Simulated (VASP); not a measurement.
```
CELL_PARAMETERS angstrom
      0.00000     2.15482     2.15482
      2.15482     0.00000     2.15482
      2.15482     2.15482     0.00000
ATOMIC_POSITIONS crystal
  Be 0.25000 0.25000 0.25000
  Be 0.75000 0.75000 0.75000
  C  0.00000 0.00000 0.00000
```

The numbers are results of r2SCAN meta-GGA, VASP's PBE PAW potentials (set 64) (plane waves; VASP), not measurements. Run with 520 eV cut-off, 8×8×8 Γ-centred mesh, Gaussian smearing of 0.050 eV, potentials Be C.

Q: The ions, cell shape and volume are relaxed. Which structure does the run end with?

A: 
```
CELL_PARAMETERS angstrom
      0.00000     2.16408     2.16408
      2.16408     0.00000     2.16408
      2.16408     2.16408     0.00000
ATOMIC_POSITIONS crystal
  Be 0.25000 0.25000 0.25000
  Be 0.75000 0.75000 0.75000
  C  0.00000 0.00000 0.00000
```
Space group Fm-3m (225), at a tolerance of 0.03 Å.

Q: How do energy and volume change from the first to the last step?

A: The energy (σ→0) changes by -0.7 meV/atom and the volume by +1.3 %, in 3 ionic steps.

The compound is Be2C in the antifluorite structure. This run relaxes it. Symmetry was kept, so distortions that lower it aren't found.
